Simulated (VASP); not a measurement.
# ZnCdO2 (P1) in VASP: further runs

Runs on ZnCdO2. Level: PBE. Tasks: single point.

Program: VASP 6.6.1. These are calculated values, not measurements. Logs are shortened: lines on timing, memory, paths and dates and some standing lists are left out, and cuts for length are marked.

## 1. The structure

The typed cell holds 32 atoms: a = 6.403 Å, b = 6.403 Å, c = 9.030 Å, α = 90.00°, β = 90.00°, γ = 90.00°.

The cell was built by a generator and needn't be a form met in nature.

## 2. Single point, PBE

INCAR

```
ALGO     = Fast           # electronic algorithm
EDIFF    = 1E-6           # SCF threshold, eV
ENCUT    = 520            # plane-wave cutoff, eV
GGA      = PE             # functional
ISIF     = 2              # what is computed and relaxed
ISMEAR   = -1             # smearing method
LASPH    = True           # aspherical terms in the spheres
LCHARG   = False          # write CHGCAR
LREAL    = Auto         
LWAVE    = False          # write WAVECAR
NBANDS   = 166            # bands
NELM     = 80             # most SCF steps
PREC     = Accurate       # precision mode
SIGMA    = 0.02           # smearing width, eV
```

KPOINTS

```
k-points
0
Gamma
  2 2 2
```

POSCAR

```
ZnCdO2
1.0
    6.4028860387      0.0000000000      0.0000000000
    0.0000000000      6.4028860387      0.0000000000
    0.0000000000      0.0000000000      9.0301603058
Cd O Zn
8 16 8
Direct
   -0.0026550527     -0.0003482804      0.0002406380
   -0.0000813696     -0.0034529742      0.4970307113
    0.0025572843      0.4987694581     -0.0003712005
   -0.0023064599      0.5006831264      0.5016059346
    0.4995405167     -0.0013798465     -0.0005658814
    0.4992465867      0.0007684035      0.4984400994
    0.5035234081      0.5042363679      0.0001841606
    0.5021454358      0.5014042075      0.5001939996
    0.0083232779      0.0051551753      0.2507554598
    0.2442115931      0.2537087167      0.0032713705
   -0.0018928964     -0.0031423330      0.7439942119
    0.2485819661      0.2487290872      0.5038454298
   -0.0047725354      0.4924766708      0.2555853852
    0.2522401602      0.7541897468      0.0017143660
   -0.0048551543      0.5001970956      0.7531887331
    0.2492071529      0.7531694256      0.5010987454
    0.5049797826      0.0042151305      0.2524296272
    0.7436815166      0.2532308072     -0.0009407363
    0.4996368795     -0.0049180947      0.7522127814
    0.7559658208      0.2471735387      0.5028034770
    0.4932889608      0.5014808917      0.2543914972
    0.7456584376      0.7454758637      0.0009395182
    0.4977224303      0.5022610086      0.7506016251
    0.7536462418      0.7552208443      0.4988995596
    0.2471577646      0.2471900937      0.2520614167
    0.2533265453      0.2461939804      0.7522857591
    0.2537305818      0.7545959698      0.2480850754
    0.2529837311      0.7506144840      0.7492463889
    0.7484401520      0.2512479514      0.2490549363
    0.7461883549      0.2487985871      0.7489422968
    0.7491271859      0.7477999719      0.2496859329
    0.7491756016      0.7502785417      0.7501451547
```

Potentials or basis: VASP PAW PBE potentials, release 64 (Cd, O, Zn).

Command:

```bash
$ cat potpaw_PBE.64/Cd/POTCAR potpaw_PBE.64/O/POTCAR potpaw_PBE.64/Zn/POTCAR > POTCAR
$ mpirun -np 1 vasp_std > vasp.out
```

OUTCAR:

```text
EDIFF = 1E-6
   ENCUT = 520
   GGA = PE
   ISIF = 2
   ISMEAR = -1
   LASPH = True
   LREAL = Auto
   NELM = 80
   PREC = Accurate

 ion  position               nearest neighbor table
   1  0.997  1.000  0.000-   9 2.26  14 2.27  10 2.27  22 2.29  18 2.30  11 2.31   5 3.19  27 3.19
                            32 3.19  29 3.19  26 3.19  31 3.19   3 3.20  25 3.20  30 3.21   3 3.21
   2  1.000  0.997  0.497-  24 2.21   9 2.23  11 2.23  16 2.23  20 2.24  12 2.27  25 3.16   4 3.18
                            27 3.18  31 3.18   6 3.20  29 3.20   6 3.21  32 3.21  28 3.21   4 3.23
   3  0.003  0.499  1.000-  10 2.20  15 2.23  22 2.28  18 2.28  14 2.29  13 2.31  26 3.19   7 3.20
                             1 3.20  29 3.20  25 3.20  31 3.21  28 3.21   1 3.21   7 3.21  32 3.21
   4  0.998  0.501  0.502-  13 2.22  20 2.24  24 2.26  15 2.27  12 2.28  16 2.28   8 3.17   2 3.18
                            32 3.18  30 3.19  31 3.20  28 3.20  25 3.20  29 3.21   2 3.23   8 3.23
   5  0.500  0.999  0.999-  14 2.23  19 2.23  18 2.26  22 2.26  17 2.29  10 2.31  27 3.16  26 3.16
                             7 3.17  28 3.18  32 3.19   1 3.19  30 3.19  29 3.20  31 3.20   1 3.22
   6  0.499  0.001  0.498-  17 2.22  16 2.25  12 2.26  24 2.26  20 2.28  19 2.29  25 3.17  27 3.17
                            30 3.18  28 3.19  29 3.19  26 3.19   2 3.20   8 3.20  31 3.20   8 3.21
   7  0.504  0.504  0.000-  22 2.19  18 2.22  23 2.25  14 2.27  21 2.30  10 2.31  31 3.16   5 3.17
                            32 3.17  29 3.18  27 3.18  28 3.19   3 3.20  30 3.20   3 3.21  26 3.21
   8  0.502  0.501  0.500-  21 2.22  23 2.26  16 2.29  24 2.29  12 2.29  20 2.30   4 3.17  30 3.18
                            31 3.18  32 3.18  28 3.19  29 3.19   6 3.20   6 3.21  25 3.21  27 3.22
   9  0.008  0.005  0.251-  25 2.18   2 2.23  27 2.25   1 2.26  29 2.29  31 2.34
[... 17 lines left out ...]
  26  0.253  0.246  0.752-  12 2.24  19 2.25  23 2.27  10 2.27  11 2.29  15 2.32   5 3.16   3 3.19
                             1 3.19   6 3.19   7 3.21   8 3.22   4 3.23   2 3.24
  27  0.254  0.755  0.248-  14 2.22  21 2.23   9 2.25  17 2.27  16 2.28  13 2.36   5 3.16   6 3.17
                             2 3.18   7 3.18   1 3.19   3 3.21   8 3.22   4 3.25
  28  0.253  0.751  0.749-  19 2.22  23 2.23  16 2.24  11 2.27  14 2.28  15 2.30   5 3.18   8 3.19
                             6 3.19   7 3.19   4 3.20   3 3.21   2 3.21   1 3.22
  29  0.748  0.251  0.249-  13 2.21  17 2.22  18 2.26  21 2.29   9 2.29  20 2.29   7 3.18   1 3.19
                             6 3.19   8 3.19   3 3.20   5 3.20   2 3.20   4 3.21
  30  0.746  0.249  0.749-  20 2.22  18 2.26  19 2.27  15 2.27  23 2.27  11 2.28   8 3.18   6 3.18
                             5 3.19   4 3.19   7 3.20   1 3.21   3 3.22   2 3.23
  31  0.749  0.748  0.250-  22 2.25  24 2.25  17 2.27  13 2.27  21 2.27   9 2.34   7 3.16   2 3.18
                             8 3.18   1 3.19   4 3.20   6 3.20   5 3.20   3 3.21
  32  0.749  0.750  0.750-  19 2.24  11 2.24  15 2.25  23 2.26  22 2.27  24 2.27   7 3.17   4 3.18
                             8 3.18   5 3.19   1 3.19   2 3.21   6 3.21   3 3.21

  LATTYP: Found a simple tetragonal cell.
 ALAT       =     6.4028860387
 C/A-ratio  =     1.4103265701

  Lattice vectors:

 A1 = (   6.4028860387,   0.0000000000,   0.0000000000)
 A2 = (   0.0000000000,   6.4028860387,   0.0000000000)
[... 192 lines left out ...]
  volume/ion in A,a.u.               =      11.57        78.07
  Fermi-wavevector in a.u.,A,eV,Ry     =   1.505648  2.845261 30.844062  2.266975
  Thomas-Fermi vector in A             =   2.616469
   LORBIT       =      0    0 simple, 1 ext, 2 COOP (PROOUT), +10 PAW based schemes
   GGA     = PE    functional components
   LHFCALC =     F    Hartree Fock is set to
   AEXX    =    0.0000 exact exchange contribution
   IVDW    =     0    specifies the selected vdW correction
   LEPSILON=     F    determine dielectric tensor
   LRPA    =     F    only Hartree local field effects (RPA)
 non-spin polarized calculation
 RMM-DIIS sequential band-by-band and
  energy-cutoff  :      520.00
  volume of cell :      370.21
 maximum number of plane-waves:     10008
 NGX is ok and might be reduce to    48
   NGX = 23   NGY = 23   NGZ = 33

 number of electron     288.0000026 magnetization

 Free energy of the ion-electron system (eV)
  ---------------------------------------------------
  ext. energy  EPLUGINS =         0.00000000
  ---------------------------------------------------
  free energy    TOTEN  =      -126.98480235 eV

  energy without entropy =     -126.97227863  energy(sigma->0) =     -126.97854049

 E-fermi :   2.6473     XC(G=0): -11.8735

 val. band max:        2.6337573253   @ k =   0.0000   0.0000   0.0000
 cond. band min:       3.9111213141   @ k =   0.0000   0.0000   0.5000
 fundamental gap:      1.2773639888
 Fermi energy:         2.6473309347

 k-point     1 :       0.0000    0.0000    0.0000
  band No.  band energies     occupation
      1     -15.6050      2.00000
      2     -15.1200      2.00000
      3     -15.0279      2.00000
      4     -14.8130      2.00000
      5     -14.7942      2.00000
      6     -14.7782      2.00000
[... 1261 lines left out ...]
    155       8.8830      0.00000
    156       8.8966      0.00000
 [bands above 156 left out]

------------------------ aborting loop because EDIFF is reached ----------------------------------------

  FORCE on cell =-STRESS in cart. coord.  units (eV):
  Direction    XX          YY          ZZ          XY          YZ          ZX
  --------------------------------------------------------------------------------------
  -------------------------------------------------------------------------------------
  Total       19.0424389     19.1157451     17.3783172      0.1454389     -0.0396856     -0.0122786
  in kB       82.4111829     82.7284352     75.2092571      0.6294253     -0.1717497     -0.0531391
  external PRESSURE =      80.1162917 kB  Pullay stress =       0.0000000 kB

 VOLUME and BASIS-vectors are now :
 -----------------------------------------------------------------------------
  energy-cutoff  :      520.00
  volume of cell :      370.21
      direct lattice vectors                 reciprocal lattice vectors
     6.402886039  0.000000000  0.000000000     0.156179572  0.000000000  0.000000000
     0.000000000  6.402886039  0.000000000     0.000000000  0.156179572  0.000000000
     0.000000000  0.000000000  9.030160306     0.000000000  0.000000000  0.110740005

 POSITION                                       TOTAL-FORCE (eV/Angst)
 -----------------------------------------------------------------------------------
      6.38589      6.40066      0.00217        -0.116498      0.039043     -0.264807
      6.40237      6.38078      4.48827         0.160317      0.330553      0.136795
      0.01637      3.19356      9.02681        -0.159961      0.234244      0.303496
      6.38812      3.20582      4.52958         0.317013     -0.036368      0.247175
      3.19850      6.39405      9.02505        -0.038849      0.405671      0.260621
      3.19662      0.00492      4.50099         0.075150      0.100395      0.323765
[... 24 lines left out ...]
      4.79658      4.78808      2.25470         0.042361     -0.037974      0.057174
      4.79689      4.80395      6.77393         0.163978     -0.010693     -0.046740
 -----------------------------------------------------------------------------------
    total drift:                                0.001212      0.005840      0.000700

  FREE ENERGIE OF THE ION-ELECTRON SYSTEM (eV)
  ---------------------------------------------------
  free  energy   TOTEN  =      -126.9848023542 eV

  energy  without entropy=     -126.9722786295  energy(sigma->0) =     -126.97854049
```

OSZICAR:

```text
N       E                     dE             d eps       ncg     rms          rms(c)
DAV:   1     0.417281095052E+04    0.41728E+04   -0.13481E+05  2664   0.228E+03
DAV:   2     0.696513495948E+03   -0.34763E+04   -0.33277E+04  2656   0.662E+02
DAV:   3    -0.714769694092E+02   -0.76799E+03   -0.73219E+03  2774   0.260E+02
DAV:   4    -0.151388703284E+03   -0.79912E+02   -0.78112E+02  2960   0.900E+01
DAV:   5    -0.153878856551E+03   -0.24902E+01   -0.24682E+01  2888   0.166E+01    0.433E+01
RMM:   6    -0.127030351073E+03    0.26849E+02   -0.12053E+02  2849   0.232E+01    0.376E+01
RMM:   7    -0.127221420410E+03   -0.19107E+00   -0.12859E+01  2987   0.115E+01    0.187E+01
RMM:   8    -0.126996727908E+03    0.22469E+00   -0.25747E+00  2993   0.418E+00    0.778E+00
RMM:   9    -0.126989592793E+03    0.71351E-02   -0.62787E-01  3041   0.289E+00    0.201E+00
RMM:  10    -0.126982389322E+03    0.72035E-02   -0.15912E-01  3126   0.958E-01    0.107E+00
RMM:  11    -0.126983782698E+03   -0.13934E-02   -0.42803E-02  3176   0.492E-01    0.429E-01
RMM:  12    -0.126984536815E+03   -0.75412E-03   -0.63781E-03  3179   0.171E-01    0.303E-01
RMM:  13    -0.126984823905E+03   -0.28709E-03   -0.14190E-03  3008   0.136E-01    0.739E-02
RMM:  14    -0.126984806639E+03    0.17267E-04   -0.37329E-04  3090   0.452E-02    0.309E-02
RMM:  15    -0.126984806219E+03    0.41911E-06   -0.15416E-04  3020   0.290E-02    0.167E-02
RMM:  16    -0.126984802584E+03    0.36352E-05   -0.20795E-05  2546   0.104E-02    0.969E-03
RMM:  17    -0.126984802354E+03    0.23000E-06   -0.73511E-06  2368   0.540E-03
   1 F= -.12698480E+03 E0= -.12697854E+03  d E =-.125237E-01
```

stdout:

```text
POSCAR found type information on POSCAR CdO Zn
 POSCAR found :  3 types and      32 ions
 scaLAPACK will be used
 LDA part: xc-table for (Slater+PW92), standard interpolation
 POSCAR, INCAR and KPOINTS ok, starting setup
 FFT: planning ... GRIDC
 FFT: planning ... GRID_SOFT
 FFT: planning ... GRID
 WAVECAR not read
 entering main loop
```

It took 9.2 min on 1 thread of AMD EPYC 9R45 (Zen 5), shared host; peak memory 0.56 GiB.

Results:

* Free energy: -126.9848 eV
* Pressure: 8.0 GPa
* Largest force: 0.753 eV/Å
* Band gap on the k mesh: none (metal or under the smearing width)

Forces in eV/Å, atoms in the order of the input:
```
Cd  -0.116  0.039 -0.265
Cd   0.160  0.331  0.137
Cd  -0.160  0.234  0.303
Cd   0.317 -0.036  0.247
Cd  -0.039  0.406  0.261
Cd   0.075  0.100  0.324
Cd  -0.594 -0.429  0.174
Cd  -0.100 -0.112  0.161
O   -0.003 -0.205 -0.328
O    0.449 -0.263 -0.142
O    0.032  0.001  0.741
O    0.183  0.180  0.100
O   -0.173  0.149 -0.531
O   -0.255 -0.167  0.113
O    0.005  0.050 -0.249
O    0.192 -0.337 -0.036
O    0.116 -0.023 -0.353
O    0.271 -0.318  0.010
O   -0.007  0.091 -0.247
O   -0.503  0.167  0.078
O   -0.002  0.077 -0.341
O    0.566  0.401  0.201
O   -0.052 -0.057 -0.122
O   -0.432 -0.367 -0.086
Zn   0.008  0.186 -0.046
Zn  -0.187  0.076 -0.144
Zn  -0.065 -0.142  0.083
Zn  -0.164 -0.030 -0.065
Zn   0.056  0.025  0.035
Zn   0.215  0.022 -0.022
Zn   0.042 -0.038  0.057
Zn   0.164 -0.011 -0.047
```

Levels at points of the mesh, in eV from the Fermi level:
| k point | band 140 | band 141 | band 142 | band 143 | band 144 | band 145 | band 146 | band 147 | band 148 | band 149 |
| --- | --- | --- | --- | --- | --- | --- | --- | --- | --- | --- |
| (0.00, 0.00, 0.00) | -0.14 | -0.14 | -0.05 | -0.04 | -0.02 | -0.01 | 2.47 | 3.07 | 3.54 | 4.03 |
| (0.50, 0.00, 0.00) | -0.92 | -0.76 | -0.74 | -0.68 | -0.66 | 2.04 | 2.08 | 3.72 | 3.78 | 3.92 |
| (0.00, 0.50, 0.00) | -0.90 | -0.76 | -0.74 | -0.68 | -0.66 | 2.04 | 2.08 | 3.76 | 3.79 | 3.87 |
| (0.50, 0.50, 0.00) | -0.96 | -0.16 | -0.14 | -0.11 | -0.09 | 3.31 | 3.35 | 3.37 | 3.41 | 4.86 |
| (0.00, 0.00, 0.50) | -0.90 | -0.13 | -0.12 | -0.07 | -0.05 | 1.26 | 1.30 | 3.47 | 3.51 | 3.98 |
| (0.50, 0.00, 0.50) | -1.02 | -1.01 | -0.97 | -0.94 | -0.91 | 2.48 | 2.52 | 2.56 | 2.61 | 4.41 |
| (0.00, 0.50, 0.50) | -1.02 | -0.99 | -0.98 | -0.95 | -0.90 | 2.48 | 2.54 | 2.57 | 2.59 | 4.35 |
| (0.50, 0.50, 0.50) | -0.92 | -0.90 | -0.83 | -0.82 | -0.80 | 3.68 | 3.75 | 3.78 | 3.82 | 3.86 |

Caveat: the k mesh is coarse (spacing up to 0.49 Å⁻¹), so the values aren't converged.

(Continued in part 2 of 2.)
